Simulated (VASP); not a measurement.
# LaAs (zincblende type) (F-43m) in VASP: further runs, part 2 of 2

VASP 6.6.1. The steps go on from the part before.

### 4 Single point, PBEsol (21.99 Å³/atom)

This run uses another cell than the first one, of 21.99 Å³/atom.

Input file INCAR:

```
SYSTEM = LaAs
  ALGO = Normal
  EDIFF = 1E-6
  ENCUT = 520
  GGA = PS
  ISIF = 2
  ISMEAR = -1
  LASPH = .True.
  LCHARG = .False.
  LREAL = .False.
  LWAVE = .False.
  NBANDS = 15
  NELM = 100
  PREC = Accurate
  SIGMA = 0.05
```

Input file KPOINTS:

```
k-points
0
Gamma
  12 12 12
  0 0 0
```

Input file POSCAR:

```
LaAs
1.0
    0.0000000000      2.8014068347      2.8014068347
    2.8014068347      0.0000000000      2.8014068347
    2.8014068347      2.8014068347      0.0000000000
La As
1 1
Direct
    0.0000000000      0.0000000000      0.0000000000
    0.2500000000      0.2500000000      0.2500000000
```

Potentials or basis: VASP PAW PBE potentials, release 64 (La, As).

Run with:

```
$ cat potpaw_PBE.64/La/POTCAR potpaw_PBE.64/As/POTCAR > POTCAR
$ mpirun -np 1 vasp_std > vasp.out
```

OUTCAR:

```text
SYSTEM = LaAs
   EDIFF = 1E-6
   ENCUT = 520
   GGA = PS
   ISIF = 2
   ISMEAR = -1
   LASPH = .True.
   LREAL = .False.
   NELM = 100
   PREC = Accurate

 ion  position               nearest neighbor table
   1  0.000  0.000  0.000-   2 2.43   2 2.43   2 2.43   2 2.43
   2  0.250  0.250  0.250-   1 2.43   1 2.43   1 2.43   1 2.43

  LATTYP: Found a face centered cubic cell.
 ALAT       =     5.6028136694

  Lattice vectors:

 A1 = (   0.0000000000,   2.8014068347,   2.8014068347)
 A2 = (   2.8014068347,   0.0000000000,   2.8014068347)
 A3 = (   2.8014068347,   2.8014068347,   0.0000000000)

Analysis of symmetry for initial positions (statically):
=====================================================================
 Subroutine PRICEL returns:
 Original cell was already a primitive cell.

 Routine SETGRP: Setting up the symmetry group for a
 face centered cubic supercell.

 Subroutine GETGRP returns: Found 24 space group operations
 (whereof 24 operations were pure point group operations)
 out of a pool of 48 trial point group operations.

The static configuration has the point symmetry T_d .

Analysis of symmetry for dynamics (positions and initial velocities):
=====================================================================
 Subroutine PRICEL returns:
 Original cell was already a primitive cell.

 Routine SETGRP: Setting up the symmetry group for a
 face centered cubic supercell.

 Subroutine GETGRP returns: Found 24 space group operations
 (whereof 24 operations were pure point group operations)
 out of a pool of 48 trial point group operations.

The dynamic configuration has the point symmetry T_d .

 Subroutine INISYM returns: Found 24 space group operations
 (whereof 24 operations are pure point group operations),
 and found     1 'primitive' translations

----------------------------------------------------------------------------------------

                                     Primitive cell

  volume of cell :      43.9702

[... 113 lines left out ...]
   GGA     = PS    functional components
   LHFCALC =     F    Hartree Fock is set to
   AEXX    =    0.0000 exact exchange contribution
   IVDW    =     0    specifies the selected vdW correction
   LEPSILON=     F    determine dielectric tensor
   LRPA    =     F    only Hartree local field effects (RPA)
 non-spin polarized calculation
  energy-cutoff  :      520.00
  volume of cell :       43.97
 maximum number of plane-waves:      1243
 NGX is ok and might be reduce to    30
   NGX = 15   NGY = 15   NGZ = 15

 number of electron      16.0000000 magnetization

 Free energy of the ion-electron system (eV)
  ---------------------------------------------------
  ext. energy  EPLUGINS =         0.00000000
  ---------------------------------------------------
  free energy    TOTEN  =        -8.06873984 eV

  energy without entropy =       -8.06804016  energy(sigma->0) =       -8.06839000

 E-fermi :   9.2457     XC(G=0): -10.7530

 val. band max:        9.1999321489   @ k =   0.5000   0.5000   0.0000
 cond. band min:       9.3242284026   @ k =   0.3333   0.3333   0.0000
 fundamental gap:      0.1242962537
 Fermi energy:         9.2456855724

 k-point     1 :       0.0000    0.0000    0.0000
  band No.  band energies     occupation
      1     -22.7342      2.00000
      2      -6.3710      2.00000
      3      -6.3710      2.00000
      4      -6.3710      2.00000
      5      -1.5600      2.00000
      6       5.7169      2.00000
      7       5.7169      2.00000
      8       5.7169      2.00000
      9      10.0081      0.00000
     10      11.7023      0.00000
     11      11.7023      0.00000
     12      12.2823      0.00000
     13      12.2823      0.00000
     14      12.2823      0.00000
[... 401 lines left out ...]
      2      -8.4222      2.00000
      3      -6.9780      2.00000
      4      -6.6911      2.00000
      5       0.4236      2.00000
      6       6.3315      2.00000
      7       6.9685      2.00000
      8       7.5558      2.00000
      9      10.5985      0.00000
     10      11.4000      0.00000
     11      11.9952      0.00000
     12      12.3040      0.00000
     13      12.8150      0.00000
     14      12.8699      0.00000
     15      13.1454      0.00000

 [... further k-points ...]
[... 5 lines left out ...]
  --------------------------------------------------------------------------------------
  -------------------------------------------------------------------------------------
  Total       18.1224303     18.1224303     18.1224303      0.0000000      0.0000000     -0.0000000
  in kB      660.3413199    660.3413199    660.3413199      0.0000000      0.0000000     -0.0000000
  external PRESSURE =     660.3413199 kB  Pullay stress =       0.0000000 kB

 VOLUME and BASIS-vectors are now :
 -----------------------------------------------------------------------------
  energy-cutoff  :      520.00
  volume of cell :       43.97
      direct lattice vectors                 reciprocal lattice vectors
     0.000000000  2.801406835  2.801406835    -0.178481752  0.178481752  0.178481752
     2.801406835  0.000000000  2.801406835     0.178481752 -0.178481752  0.178481752
     2.801406835  2.801406835  0.000000000     0.178481752  0.178481752 -0.178481752

 POSITION                                       TOTAL-FORCE (eV/Angst)
 -----------------------------------------------------------------------------------
      0.00000      0.00000      0.00000         0.000000      0.000000      0.000000
      1.40070      1.40070      1.40070        -0.000000     -0.000000     -0.000000
 -----------------------------------------------------------------------------------
    total drift:                                0.000000      0.000000      0.000000

  FREE ENERGIE OF THE ION-ELECTRON SYSTEM (eV)
  ---------------------------------------------------
  free  energy   TOTEN  =        -8.0687398378 eV

  energy  without entropy=       -8.0680401585  energy(sigma->0) =       -8.06839000
```

OSZICAR:

```text
N       E                     dE             d eps       ncg     rms          rms(c)
DAV:   1     0.130547796056E+03    0.13055E+03   -0.58941E+03  2240   0.149E+03
DAV:   2     0.792079931194E+01   -0.12263E+03   -0.10878E+03  2458   0.218E+02
DAV:   3    -0.806175967824E+01   -0.15983E+02   -0.15187E+02  3169   0.104E+02
DAV:   4    -0.880708092008E+01   -0.74532E+00   -0.73633E+00  3720   0.196E+01
DAV:   5    -0.883609739723E+01   -0.29016E-01   -0.29006E-01  2936   0.356E+00    0.794E+00
DAV:   6    -0.819988556709E+01    0.63621E+00   -0.74330E-01  3467   0.424E+00    0.491E+00
DAV:   7    -0.807141129374E+01    0.12847E+00   -0.37077E-01  3674   0.353E+00    0.160E+00
DAV:   8    -0.806902223643E+01    0.23891E-02   -0.30135E-02  3062   0.108E+00    0.120E-01
DAV:   9    -0.806871540768E+01    0.30683E-03   -0.26123E-03  3753   0.355E-01    0.601E-02
DAV:  10    -0.806873394085E+01   -0.18533E-04   -0.24899E-04  3542   0.156E-01    0.255E-02
DAV:  11    -0.806873764026E+01   -0.36994E-05   -0.21333E-05  3913   0.427E-02    0.132E-02
DAV:  12    -0.806873981076E+01   -0.21705E-05   -0.25018E-06  2594   0.136E-02    0.175E-03
DAV:  13    -0.806873983775E+01   -0.26991E-07   -0.20428E-07  2074   0.533E-03
   1 F= -.80687398E+01 E0= -.80683900E+01  d E =-.699679E-03
```

stdout:

```text
POSCAR found type information on POSCAR LaAs
 POSCAR found :  2 types and       2 ions
 scaLAPACK will be used
 -----------------------------------------------------------------------------
|                                                                             |
|                                                                             |
|     You enforced a specific xc type in the INCAR file but a different       |
|     I HOPE YOU KNOW WHAT YOU ARE DOING!                                     |
|                                                                             |
 -----------------------------------------------------------------------------

 LDA part: xc-table for (Slater+PW92), standard interpolation
 POSCAR, INCAR and KPOINTS ok, starting setup
 FFT: planning ... GRIDC
 FFT: planning ... GRID_SOFT
 FFT: planning ... GRID
 WAVECAR not read
 entering main loop
```

Wall time 38 s (1 thread of Intel Xeon Platinum 8559C (Emerald Rapids), shared host); peak memory 0.22 GiB.

What came out:

```
Free energy            : -8.0687 eV
Pressure               : 66.0 GPa
Band gap on the k mesh : 0.12 eV (least direct gap 0.83 eV)
```

Caveat: the cell stands under pressure; semilocal functionals underestimate gaps, and a narrow one can read as zero; the PAW data sets were made with another functional, which shifts forces and pressure a little; spin-orbit coupling is left out, which moves the levels of the heavy elements. A k mesh can miss the band edges.

### 5 Single point, PBEsol (25.78 Å³/atom)

This run uses another cell than the first one, of 25.78 Å³/atom.

Input file INCAR:

```
  PREC = Accurate
  ENCUT = 520
  EDIFF = 1E-7
  ISMEAR = -1
  SIGMA = 0.05
  LREAL = F
  LASPH = T
  NELM = 100
  ALGO = Normal
  ISIF = 2
  LWAVE = F
  LCHARG = F
  GGA = PS
  NBANDS = 15
```

Input file KPOINTS:

```
regular mesh
0
Gamma
  12 12 12
```

Input file POSCAR:

```
LaAs
1.0
    0.0000000000      2.9539501155      2.9539501155
    2.9539501155      0.0000000000      2.9539501155
    2.9539501155      2.9539501155      0.0000000000
La As
1 1
Direct
    0.0000000000      0.0000000000      0.0000000000
    0.2500000000      0.2500000000      0.2500000000
```

Run with:

```
$ cat potpaw_PBE.64/La/POTCAR potpaw_PBE.64/As/POTCAR > POTCAR
$ mpirun -np 1 vasp_std > vasp.out
```

It took 32 s on 1 thread of Intel Xeon Platinum 8559C (Emerald Rapids), shared host; peak memory 0.22 GiB.

Results (log left out):

* Free energy: -10.3961 eV
* Pressure: 35.4 GPa
* Band gap on the k mesh: 0.65 eV (least direct gap 1.00 eV)

Levels at points of the mesh, in eV from the valence-band top:
```tsv
k point	band 5	band 6	band 7	band 8	band 9	band 10	band 11	band 12
(0.00, 0.00, 0.00)	-10.24	-2.62	-2.62	-2.62	1.24	2.81	2.81	3.25
(0.50, 0.00, 0.00)	-8.96	-1.95	-1.95	-1.46	2.32	2.84	2.84	2.89
(0.50, 0.50, 0.00)	-8.44	-3.63	0.00	0.00	1.00	2.91	3.21	3.34
```

Caveat: the cell stands under pressure; semilocal functionals underestimate gaps, and a narrow one can read as zero; the PAW data sets were made with another functional, which shifts forces and pressure a little; spin-orbit coupling is left out, which moves the levels of the heavy elements. A k mesh can miss the band edges.

### 6 Single point, PBEsol (29.57 Å³/atom)

This run uses another cell than the first one, of 29.57 Å³/atom.

Input file INCAR:

```
SYSTEM = LaAs
PREC     = Accurate       ! precision mode
ENCUT    = 520            ! plane-wave cutoff, eV
EDIFF    = 1E-7           ! SCF threshold, eV
ISMEAR   = -1             ! smearing method
SIGMA    = 0.05           ! smearing width, eV
LREAL    = .FALSE.        ! projectors in reciprocal space
LASPH    = .TRUE.         ! aspherical terms in the spheres
NELM     = 60             ! most SCF steps
ALGO     = Normal         ! electronic algorithm
ISIF     = 2              ! what is computed and relaxed
LWAVE    = .FALSE.        ! write WAVECAR
LCHARG   = .FALSE.        ! write CHGCAR
GGA      = PS             ! functional
NBANDS   = 15             ! bands
```

Input file KPOINTS:

```
regular mesh
0
G
  12 12 12
  0 0 0
```

Input file POSCAR:

```
LaAs
1.0
    0.0000000000      3.0921820416      3.0921820416
    3.0921820416      0.0000000000      3.0921820416
    3.0921820416      3.0921820416      0.0000000000
La As
1 1
Direct
    0.0000000000      0.0000000000      0.0000000000
    0.2500000000      0.2500000000      0.2500000000
```

Potentials or basis: VASP PAW PBE potentials, release 64 (La, As).

Run with:

```
$ cat potpaw_PBE.64/La/POTCAR potpaw_PBE.64/As/POTCAR > POTCAR
$ mpirun -np 1 vasp_std > vasp.out
```

Wall time 56 s (1 thread of Intel Xeon Platinum 8559C (Emerald Rapids), shared host); peak memory 0.26 GiB.

It converged, with:

```
Free energy            : -11.6207 eV
Pressure               : 17.9 GPa
Band gap on the k mesh : 0.99 eV (least direct gap 1.16 eV)
```

Levels at points of the mesh, in eV from the valence-band top:
```csv
k point,band 4,band 5,band 6,band 7,band 8,band 9,band 10,band 11,band 12,band 13
"(0.00, 0.00, 0.00)",-15.32,-9.79,-2.01,-2.01,-2.01,1.44,2.95,2.95,3.20,3.20
"(0.50, 0.00, 0.00)",-15.42,-8.80,-1.46,-1.46,-1.42,2.48,2.89,2.89,2.89,3.45
"(0.50, 0.50, 0.00)",-15.56,-8.42,-2.92,0.00,0.00,1.17,2.86,3.16,3.26,3.26
```

Caveat: the cell stands under pressure; the PAW data sets were made with another functional, which shifts forces and pressure a little; spin-orbit coupling is left out, which moves the levels of the heavy elements. A k mesh can miss the band edges.

### 7 The runs side by side

```tsv
cell	gap on the mesh (eV)	pressure (GPa)
a = 3.771 Å, angles 60.0°, 2 atoms	none	109.7
a = 3.962 Å, angles 60.0°, 2 atoms	0.12	66.0
a = 4.178 Å, angles 60.0°, 2 atoms	0.65	35.4
a = 4.373 Å, angles 60.0°, 2 atoms	0.99	17.9
```

Alike in all rows: task single point; level PBEsol; potentials or basis VASP PAW PBE potentials, release 64 (La, As); no spin polarisation; k mesh 12 × 12 × 12; cutoff (eV) 520; smearing fermi-dirac 0.05 eV.

Caveats: the cell stands under pressure; the PAW data sets were made with another functional, which shifts forces and pressure a little; spin-orbit coupling is left out, which moves the levels of the heavy elements; semilocal functionals underestimate gaps, and a narrow one can read as zero (at least some runs).

Total energies depend on the potentials used, so only differences within one code and one set of settings carry meaning.

The gap in the log of VASP goes by the Fermi energy; the results here count the filled bands.